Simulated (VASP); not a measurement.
A convergence study with VASP on WS2 (atoms displaced from the space group 194 structure): a few settings are varied, all else stays as given below, so the limit is that of these other settings. The cell's lengths are 1 % over those of the tabulated start and one atom is moved, so it is off equilibrium.

```yaml
crystal:
  lattice:
    - [1.59075, -2.75526, 0.00000]
    - [1.59075, 2.75526, 0.00000]
    - [0.00000, 0.00000, 12.44320]
  atoms:
    - { symbol: W, position: [0.33333, 0.66667, 0.25000] }
    - { symbol: W, position: [0.66667, 0.33333, 0.75000] }
    - { symbol: S, position: [0.33333, 0.66667, 0.87800] }
    - { symbol: S, position: [0.66667, 0.33333, 0.37800] }
    - { symbol: S, position: [0.66667, 0.33333, 0.12200] }
    - { symbol: S, position: [0.35238, 0.68571, 0.62200] }
```

The numbers are results of PBEsol GGA, VASP's PBE PAW potentials (set 64) (plane waves; VASP), not measurements. The last row used: LREAL = Auto, 600 eV cut-off, 7×7×2 Γ-centred mesh, Gaussian smearing of 0.050 eV, potentials W_sv S.

| setting | E (eV/atom) | pressure (GPa) | largest force (eV/Å) | plane waves |
|---|---|---|---|---|
| ENCUT = 300, LREAL = .FALSE., PREC = Normal | -8.4066 | -6.16 | 0.890 | 1320 |
| ENCUT = 400, LREAL = .FALSE., PREC = Normal | -8.4094 | -5.65 | 0.896 | 2004 |
| ENCUT = 500, LREAL = .FALSE., PREC = Normal | … | -5.66 | 0.896 | 2786 |
| ENCUT = 600, LREAL = .FALSE., PREC = Normal | -8.4099 | -5.61 | 0.897 | 3673 |
| ENCUT = 500, LREAL = .FALSE., PREC = Accurate | -8.4095 | -5.66 | 0.896 | 2786 |
| ENCUT = 600, LREAL = .FALSE., PREC = Accurate | -8.4099 | -5.61 | 0.897 | 3673 |
| ENCUT = 300, LREAL = Auto, PREC = Normal | … | … | 0.895 | 1320 |
| ENCUT = 400, LREAL = Auto, PREC = Normal | -8.4094 | -5.62 | 0.899 | 2004 |
| ENCUT = 500, LREAL = Auto, PREC = Normal | -8.4098 | -5.52 | 0.893 | 2786 |
| ENCUT = 600, LREAL = Auto, PREC = Normal | -8.4103 | -5.70 | 0.897 | 3673 |
| ENCUT = 300, LREAL = Auto, PREC = Accurate | -8.4068 | -6.16 | 0.891 | 1320 |
| ENCUT = 400, LREAL = Auto, PREC = Accurate | -8.4099 | -5.64 | 0.896 | 2004 |
| ENCUT = 500, LREAL = Auto, PREC = Accurate | -8.4100 | -5.66 | 0.895 | 2786 |
| ENCUT = 600, LREAL = Auto, PREC = Accurate | -8.4101 | -5.61 | 0.898 | 3673 |

Problem. Complete the blanks.

Solution. 
- ENCUT = 300, LREAL = Auto, PREC = Normal, E (eV/atom): -8.4069
- ENCUT = 300, LREAL = Auto, PREC = Normal, pressure (GPa): -6.12
- ENCUT = 500, LREAL = .FALSE., PREC = Normal, E (eV/atom): -8.4096

Left out are rungs that failed or repeat a setting and relaxations that didn't move; long series are thinned to 24 rows.

The compound is WS2 in the 2H layered structure. The cell was not relaxed at this level, it is distorted from the ideal structure.
